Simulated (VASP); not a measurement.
# B10P11 in VASP: notebook

Runs on B10P11. Level: PBE. Tasks: single point.

All numbers are computed with VASP 6.6.1; they aren't measurements. Logs are shortened: lines on timing, memory, paths and dates and some standing lists are left out, and cuts for length are marked.

## (1) The cell of the first run

The cell holds a disordered packing, 21 atoms: a = 6.738 Å, b = 6.605 Å, c = 6.544 Å, α = 91.97°, β = 91.16°, γ = 90.87°.

## (2) Single point, PBE

The input, INCAR:

```
ALGO = Normal ; EDIFF = 1E-6
ENCUT = 420 ; GGA = PE
GGA_COMPAT = False ; ISIF = 2
ISMEAR = -1 ; ISYM = -1
LASPH = True ; LCHARG = False
LREAL = Auto ; LWAVE = False
NBANDS = 58 ; NELM = 120
PREC = Accurate ; SIGMA = 0.3447
```

The input, KPOINTS:

```
explicit points
1
Reciprocal
  0.25000000   0.25000000   0.25000000 1
```

The input, POSCAR:

```
B10P11
1.0
    6.7375240000     -0.0512470000     -0.0676870000
   -0.0512470000      6.6043020000     -0.1135400000
   -0.0676870000     -0.1135400000      6.5427870000
B P
10 11
Direct
    0.1733402799      1.2445465226      0.4657470426
    0.1620506414      0.2010853023      0.7267875214
    0.3546814176     -0.1014732905      0.1356208056
   -0.2010895433      0.8359327858      0.6182033223
    0.4897944493      0.3952369907      0.4902144797
    0.3425003023      0.5516047806     -0.3708257621
    0.5688853575      0.6596115281      0.4942845359
   -0.2080797900      0.6515433498     -0.0367754697
    1.1969003745      0.4725578188     -0.1405760557
    0.1720118750      0.7041593960      0.4710517438
   -0.0043214002     -0.0208377236      0.7916931397
    0.2508555687      0.4399251381      0.2754084400
    0.6686250903      0.3860663111     -0.0900785559
    0.5870710391      0.0748184129      0.1163886215
    0.8884490058      0.9166488204      0.1367913635
    0.3414544074      0.6957322052      0.9065710773
    0.7615175749      0.2775971172      0.3837652390
    0.3544315111      0.0909985055      0.9025723099
    0.6537230789      0.5198071783      0.2489011886
    0.9518895334      0.6176089621      0.6119043564
    0.1433803540      0.9948581172      0.3489751656
```

Potentials or basis: VASP PAW PBE potentials, release 64 (B, P).

Launch:

```bash
cat potpaw_PBE.64/B/POTCAR potpaw_PBE.64/P/POTCAR > POTCAR
mpirun -np 1 vasp_std > vasp.out
```

OUTCAR:

```text
EDIFF = 1E-6
   ENCUT = 420
   GGA = PE
   ISIF = 2
   ISMEAR = -1
   ISYM = -1
   LASPH = True
   LREAL = Auto
   NELM = 120
   PREC = Accurate

 ion  position               nearest neighbor table
   1  0.173  0.245  0.466-   2 1.74  21 1.80  12 1.90
   2  0.162  0.201  0.727-   1 1.74  18 1.89  11 1.90   9 1.97
   3  0.355  0.899  0.136-  14 1.95  16 1.98  18 2.02  21 2.10
   4  0.799  0.836  0.618-  20 1.79  11 1.94   7 2.06
   5  0.490  0.395  0.490-   6 1.70   7 1.82  17 2.12  19 2.13  12 2.15
   6  0.343  0.552  0.629-   5 1.70  10 1.86   9 1.90   7 1.92  16 2.02  12 2.47
   7  0.569  0.660  0.494-   5 1.82   6 1.92  19 1.93   4 2.06
   8  0.792  0.652  0.963-  13 1.95  15 2.14  19 2.30  20 2.56
   9  0.197  0.473  0.859-  16 1.77   6 1.90   2 1.97  20 2.51
  10  0.172  0.704  0.471-  20 1.86   6 1.86  21 2.12  12 2.21
  11  0.996  0.979  0.792-   2 1.90   4 1.94  15 2.43  18 2.60  20 2.64
  12  0.251  0.440  0.275-   1 1.90   5 2.15  10 2.21   6 2.47  19 2.77
  13  0.669  0.386  0.910-   8 1.95  19 2.36  14 2.56  18 2.85
  14  0.587  0.075  0.116-   3 1.95  18 2.09  15 2.30  17 2.44  13 2.56
  15  0.888  0.917  0.137-   8 2.14  21 2.23  14 2.30  11 2.43
  16  0.341  0.696  0.907-   9 1.77   3 1.98   6 2.02  18 2.61
  17  0.762  0.278  0.384-  19 1.99   5 2.12  14 2.44  20 2.92
  18  0.354  0.091  0.903-   2 1.89   3 2.02  14 2.09  11 2.60  16 2.61  13 2.85
  19  0.654  0.520  0.249-   7 1.93  17 1.99   5 2.13   8 2.30  13 2.36  12 2.77
  20  0.952  0.618  0.612-   4 1.79  10 1.86   9 2.51   8 2.56  11 2.64  17 2.92
  21  0.143  0.995  0.349-   1 1.80   3 2.10  10 2.12  15 2.23

IMPORTANT INFORMATION: All symmetrisations will be switched off!
NOSYMM: (Re-)initialisation of all symmetry stuff for point group C_1.

----------------------------------------------------------------------------------------

                                     Primitive cell

  volume of cell :     290.9970

  direct lattice vectors                    reciprocal lattice vectors
     6.737524000 -0.051247000 -0.067687000     0.148447076  0.001178649  0.001556181
    -0.051247000  6.604302000 -0.113540000     0.001178649  0.151471001  0.002640740
    -0.067687000 -0.113540000  6.542787000     0.001556181  0.002640740  0.152901992

  length of vectors
     6.738058877  6.605476705  6.544122140     0.148459911  0.151498603  0.152932711

  position of ions in fractional coordinates (direct lattice)
     0.173340280  0.244546523  0.465747043
     0.162050641  0.201085302  0.726787521
     0.354681418  0.898526709  0.135620806
     0.798910457  0.835932786  0.618203322
     0.489794449  0.395236991  0.490214480
     0.342500302  0.551604781  0.629174238
[... 13 lines left out ...]
     0.951889533  0.617608962  0.611904356
     0.143380354  0.994858117  0.348975166

  ion indices of the primitive-cell ions
   primitive index   ion index
                 1           1
                 2           2
                 3           3
                 4           4
                 5           5
                 6           6
[... 13 lines left out ...]
                20          20
                21          21

----------------------------------------------------------------------------------------

 KPOINTS: explicit points

Read explicit list of k-points.

 Found      1 k-points:

 Following reciprocal coordinates:
            Coordinates               Weight
  0.250000  0.250000  0.250000      1.000000
   k-points           NKPTS =      1   k-points in BZ     NKDIM =      1   number of bands    NBANDS=     58
   number of dos      NEDOS =    301   number of ions     NIONS =     21
   total plane-waves  NPLWV = 110592
   dimension x,y,z NGX =    48 NGY =   48 NGZ =   48
   dimension x,y,z NGXF=    96 NGYF=   96 NGZF=   96
   ions per type =              10  11
   NGX,Y,Z   is equivalent  to a cutoff of  11.84, 12.08, 12.19 a.u.
   NGXF,Y,Z  is equivalent  to a cutoff of  23.69, 24.16, 24.39 a.u.
 SYSTEM =  unknown system
   PREC   = accura    normal or accurate (medium, high low for compatibility)
   ISTART =      0    job   : 0-new  1-cont  2-samecut
   ICHARG =      2    charge: 1-file 2-atom 10-const
   ISPIN  =      1    spin polarized calculation?
   LNONCOLLINEAR =      F non collinear calculations
   LSORBIT =      F    spin-orbit coupling
   LASPH  =      T    aspherical Exc in radial PAW
   ENCUT  =  420.0 eV  30.87 Ry    5.56 a.u.  11.26 11.04 10.94*2*pi/ulx,y,z
   NELM   =    120;   NELMIN=  2; NELMDL= -5     # of ELM steps
   EDIFF  = 0.1E-05   stopping-criterion for ELM
   LREAL  =      T    real-space projection
   EDIFFG = 0.1E-04   stopping-criterion for IOM
   NSW    =      0    number of steps for IOM
   IBRION =     -1    ionic relax: 0-MD 1-quasi-New 2-CG
   NFREE  =      0    steps in history (QN), initial steepest desc. (CG)
   ISIF   =      2    stress and relaxation
   ISYM   =     -1    0-nonsym 1-usesym 2-fastsym
   POTIM  = 0.5000    time-step for ionic-motion
   TEBEG  =    0.0;   TEEND  =   0.0 temperature during run
   PSTRESS=    0.0 pullay stress
   NELECT =      85.0000    total number of electrons
   NUPDOWN=      -1.0000    fix difference up-down
   EMIN   =  10.00;   EMAX   =-10.00  energy-range for DOS
   EFERMI =   0.00;   METHOD = LEGACY
   ISMEAR =    -1;   SIGMA  =   0.34  broadening in eV -4-tet -1-fermi 0-gaus
   EFERMI_NEDOS =   21; number of points for ismear=-14 and -15
   IALGO  =     38    algorithm
   IMIX   =      4    mixing-type and parameters
     AMIX     =   0.40;   BMIX     =  1.00
     AMIX_MAG =   1.60;   BMIX_MAG =  1.00
  volume/ion in A,a.u.               =      13.86        93.51
  Fermi-wavevector in a.u.,A,eV,Ry     =   1.086221  2.052661 16.053197  1.179877
  Thomas-Fermi vector in A             =   2.222353
   LORBIT       =      0    0 simple, 1 ext, 2 COOP (PROOUT), +10 PAW based schemes
   GGA     = PE    functional components
   LHFCALC =     F    Hartree Fock is set to
   AEXX    =    0.0000 exact exchange contribution
   IVDW    =     0    specifies the selected vdW correction
   LEPSILON=     F    determine dielectric tensor
   LRPA    =     F    only Hartree local field effects (RPA)
 non-spin polarized calculation
  energy-cutoff  :      420.00
  volume of cell :      291.00
 maximum number of plane-waves:      5678
 NGX is ok and might be reduce to    48
   NGX = 23   NGY = 23   NGZ = 21

 number of electron      85.0000000 magnetization

 Free energy of the ion-electron system (eV)
  ---------------------------------------------------
  ext. energy  EPLUGINS =         0.00000000
  ---------------------------------------------------
  free energy    TOTEN  =      -109.12049276 eV

  energy without entropy =     -106.38157596  energy(sigma->0) =     -107.75103436

 E-fermi :   6.0175     XC(G=0): -10.2407

 val. band max:        5.9013809577   @ k =   0.2500   0.2500   0.2500
 cond. band min:       6.4151066159   @ k =   0.2500   0.2500   0.2500
 fundamental gap:      0.5137256582
 Fermi energy:         6.0175498903

 k-point     1 :       0.2500    0.2500    0.2500
  band No.  band energies     occupation
      1      -9.4562      2.00000
      2      -8.8277      2.00000
      3      -7.9792      2.00000
      4      -7.4769      2.00000
      5      -6.7657      2.00000
      6      -6.5034      2.00000
[... 46 lines left out ...]
     53       8.6510      0.00096
     54       8.7959      0.00063
 [bands above 54 left out]

------------------------ aborting loop because EDIFF is reached ----------------------------------------

  FORCE on cell =-STRESS in cart. coord.  units (eV):
  Direction    XX          YY          ZZ          XY          YZ          ZX
  --------------------------------------------------------------------------------------
  -------------------------------------------------------------------------------------
  Total        0.9358390      6.2376973     -1.9465510      1.2886670     -3.0955588      3.9854536
  in kB        5.1525620     34.3436461    -10.7173618      7.0951701    -17.0435935     21.9431949
  external PRESSURE =       9.5929488 kB  Pullay stress =       0.0000000 kB

 VOLUME and BASIS-vectors are now :
 -----------------------------------------------------------------------------
  energy-cutoff  :      420.00
  volume of cell :      291.00
      direct lattice vectors                 reciprocal lattice vectors
     6.737524000 -0.051247000 -0.067687000     0.148447076  0.001178649  0.001556181
    -0.051247000  6.604302000 -0.113540000     0.001178649  0.151471001  0.002640740
    -0.067687000 -0.113540000  6.542787000     0.001556181  0.002640740  0.152901992

 POSITION                                       TOTAL-FORCE (eV/Angst)
 -----------------------------------------------------------------------------------
      1.12383      1.55329      3.00778         0.429552      0.553240      1.765477
      1.03232      1.23720      4.72142        -0.616958      2.617042     -0.314861
      2.33445      5.90057      0.76131        -1.340323      0.937491      0.104385
      5.29800      5.40962      3.89578        -2.829505      0.083164      0.297286
      3.24657      2.52950      3.12934         1.014341     -0.364327     -0.907832
      2.23675      3.55398      4.03074         0.939113      1.868934     -0.887097
[... 13 lines left out ...]
      6.34031      3.96062      3.86901         0.347346     -2.450296      0.693361
      0.89142      6.52337      2.16061         1.926686     -4.586025     -1.499905
 -----------------------------------------------------------------------------------
    total drift:                               -0.001285     -0.001596      0.000436

  FREE ENERGIE OF THE ION-ELECTRON SYSTEM (eV)
  ---------------------------------------------------
  free  energy   TOTEN  =      -109.1204927643 eV

  energy  without entropy=     -106.3815759634  energy(sigma->0) =     -107.75103436
```

Wall time 38 s (1 thread of AMD EPYC 7R43 (Zen 3), shared host); peak memory 0.26 GiB.

Results:

- Free energy: -109.1205 eV
- Pressure: 1.0 GPa
- Largest force: 5.196 eV/Å
- Band gap on the k mesh: zero (an odd number of electrons rules out a gap without spin polarisation)

Forces in eV/Å, atoms in the order of the input:
```
B    0.430  0.553  1.765
B   -0.617  2.617 -0.315
B   -1.340  0.937  0.104
B   -2.830  0.083  0.297
B    1.014 -0.364 -0.908
B    0.939  1.869 -0.887
B    0.734  1.562  1.582
B    0.382  0.331  0.144
B   -1.301 -2.356 -1.966
B    1.273 -0.627 -0.941
P   -1.528 -0.108  0.705
P   -0.530  0.437  0.835
P   -0.217  1.618 -0.077
P    1.472  0.007  1.434
P   -0.655 -1.339 -2.352
P    0.937  1.690  1.017
P   -0.715 -2.295  2.523
P    0.699 -0.354 -0.655
P   -0.422  2.775 -1.500
P    0.347 -2.450  0.693
P    1.927 -4.586 -1.500
```

Caveat: the atoms stand as in a frame of molecular dynamics; so wide a smearing shifts energies and pressures.

## (3) Single point, PBE

The input, INCAR:

```
ALGO = Normal ; EDIFF = 1E-6
ENCUT = 420 ; GGA = PE
GGA_COMPAT = F ; ISIF = 2
ISMEAR = -1 ; ISYM = -1
LASPH = T ; LCHARG = F
LREAL = Auto ; LWAVE = F
NBANDS = 58 ; NELM = 120
PREC = Accurate ; SIGMA = 0.3447
```

KPOINTS is that of step 2.

The input, POSCAR:

```
B10P11
1.0
    6.7375240000     -0.0512470000     -0.0676870000
   -0.0512470000      6.6043020000     -0.1135400000
   -0.0676870000     -0.1135400000      6.5427870000
B P
10 11
Direct
    0.2664934190      1.1675043220      0.3312853652
    0.4269961888      0.0872560512      0.5221159031
    0.4792169301     -0.1008861727     -0.0054710416
   -0.3885780512      0.8331345986      0.5953492632
    0.3219547953      0.3356808036      0.1500808987
    0.3587243254      0.6837890019     -0.6711685133
    0.5818953350      0.7830242994      0.3766474942
   -0.1573008550      0.6429025037     -0.1954158179
    1.4418671593      0.4056373266     -0.5763603913
    0.1046861502      0.7768161740      0.2588229756
   -0.0984597691     -0.0892452002      0.7117096512
    0.0561118986      0.4883072047      0.1854120341
    0.6116023695      0.5583325231     -0.1365878785
    0.5614755277      0.1966641744      0.1309024494
    0.7321751506      0.9993877364     -0.0197670774
    0.2573644114      0.6316616470      0.6186288944
    0.6560581159      0.2600805196      0.5126236186
    0.3119255057      0.0203738289      0.7956990723
    0.7928896828      0.6755189437      0.2114135375
    0.9517412363      0.4054909903      0.4778498759
    0.0387191740      1.0195361640      0.3723047871
```

Potentials or basis: VASP PAW PBE potentials, release 64 (B, P).

Launch:

```bash
cat potpaw_PBE.64/B/POTCAR potpaw_PBE.64/P/POTCAR > POTCAR
mpirun -np 1 vasp_std > vasp.out
```

OUTCAR:

```text
EDIFF = 1E-6
   ENCUT = 420
   GGA = PE
   ISIF = 2
   ISMEAR = -1
   ISYM = -1
   LASPH = T
   LREAL = Auto
   NELM = 120
   PREC = Accurate

 ion  position               nearest neighbor table
   1  0.266  0.168  0.331-   5 1.70   2 1.74  21 1.84   9 2.02  14 2.41
   2  0.427  0.087  0.522-   1 1.74  17 1.91  18 2.03   4 2.16
   3  0.479  0.899  0.995-  15 1.82  18 1.91  14 2.19  13 2.56
   4  0.611  0.833  0.595-   7 1.47  11 2.13   2 2.16
   5  0.322  0.336  0.150-   1 1.70  14 1.87   9 1.99  12 2.08
   6  0.359  0.684  0.329-   7 1.65  10 1.88   9 2.04  16 2.07  12 2.54
   7  0.582  0.783  0.377-   4 1.47   6 1.65  19 1.93
   8  0.843  0.643  0.805-  13 1.70  11 1.93
   9  0.442  0.406  0.424-  17 1.84   5 1.99   1 2.02   6 2.04  16 2.32  14 2.48
  10  0.105  0.777  0.259-  21 1.81   6 1.88  12 1.97  19 2.21
  11  0.902  0.911  0.712-   8 1.93   4 2.13  15 2.18  21 2.54  18 2.88
  12  0.056  0.488  0.185-  10 1.97   5 2.08  20 2.14  19 2.18   6 2.54
  13  0.612  0.558  0.863-   8 1.70   3 2.56  19 2.65  16 2.90
  14  0.561  0.197  0.131-   5 1.87  15 2.00   3 2.19   1 2.41   9 2.48  17 2.58  18 2.93
  15  0.732  0.999  0.980-   3 1.82  14 2.00  11 2.18  19 2.69
  16  0.257  0.632  0.619-   6 2.07   9 2.32  20 2.66  18 2.80  13 2.90
[... 157 lines left out ...]
      2      -8.7895      2.00000
      3      -8.1043      2.00000
      4      -7.1912      2.00000
      5      -6.5726      2.00000
      6      -6.2025      2.00000
[... 46 lines left out ...]
     53       8.5270      0.00104
     54       8.7894      0.00049
 [bands above 54 left out]

------------------------ aborting loop because EDIFF is reached ----------------------------------------

  FORCE on cell =-STRESS in cart. coord.  units (eV):
  Direction    XX          YY          ZZ          XY          YZ          ZX
  --------------------------------------------------------------------------------------
  -------------------------------------------------------------------------------------
  Total       11.7156507      4.8276446      7.6963446      3.3868522      7.5770998     -2.8874858
  in kB       64.5042785     26.5801483     42.3746975     18.6474031     41.7181571    -15.8979807
  external PRESSURE =      44.4863747 kB  Pullay stress =       0.0000000 kB

 VOLUME and BASIS-vectors are now :
 -----------------------------------------------------------------------------
  energy-cutoff  :      420.00
  volume of cell :      291.00
      direct lattice vectors                 reciprocal lattice vectors
     6.737524000 -0.051247000 -0.067687000     0.148447076  0.001178649  0.001556181
    -0.051247000  6.604302000 -0.113540000     0.001178649  0.151471001  0.002640740
    -0.067687000 -0.113540000  6.542787000     0.001556181  0.002640740  0.152901992

 POSITION                                       TOTAL-FORCE (eV/Angst)
 -----------------------------------------------------------------------------------
      1.76450      1.05498      2.13047         1.806803      0.568360      0.603429
      2.83708      0.49510      3.37728        -0.291757     -1.206660      1.272830
      3.11534      5.80054      6.37247        -0.339631      0.122075     -0.281989
      4.03648      5.40334      3.75926         1.611511      1.270382      4.650223
      2.14182      2.18340      0.92204        -0.505830      0.697553      2.001539
      2.35961      4.46023      2.04956        -1.333110     -1.262228      0.236060
[... 13 lines left out ...]
      6.35926      2.57496      3.01601         0.997751      1.210855      1.344055
      0.23467      0.08477      2.43107        -1.862380      0.767745     -1.182148
 -----------------------------------------------------------------------------------
    total drift:                               -0.004500      0.002483     -0.001028

  FREE ENERGIE OF THE ION-ELECTRON SYSTEM (eV)
  ---------------------------------------------------
  free  energy   TOTEN  =      -107.6538109562 eV

  energy  without entropy=     -104.4509865542  energy(sigma->0) =     -106.05239876
```

It took 38 s on 1 thread of AMD EPYC 7R43 (Zen 3), shared host; peak memory 0.26 GiB.

What came out:

```yaml
Free_energy: -107.6538 eV
Pressure: 4.4 GPa
Largest_force: 5.083 eV/Å
Band_gap_on_the_k_mesh: zero (an odd number of electrons rules out a gap without spin polarisation)
```

Forces on the atoms (eV/Å):
```
B    1.807  0.568  0.603
B   -0.292 -1.207  1.273
B   -0.340  0.122 -0.282
B    1.612  1.270  4.650
B   -0.506  0.698  2.002
B   -1.333 -1.262  0.236
B   -0.937 -1.464 -4.275
B    2.920  1.853 -1.836
B   -3.119  1.818 -0.897
B    0.907 -2.341  0.283
P   -0.599 -0.483 -0.368
P    1.932 -0.391 -1.828
P   -3.668 -0.710  0.550
P   -1.867  1.669  1.132
P    3.459 -1.497  0.358
P    1.374 -0.844 -0.864
P    0.199  0.127  0.336
P    0.034 -0.620 -0.822
P   -0.718  0.714 -0.415
P    0.998  1.211  1.344
P   -1.862  0.768 -1.182
```

Caveat: the atoms stand as in a frame of molecular dynamics; so wide a smearing shifts energies and pressures.

(Part 1 of 2 ends here.)

The gap in the log of VASP goes by the Fermi energy; the results here count the filled bands.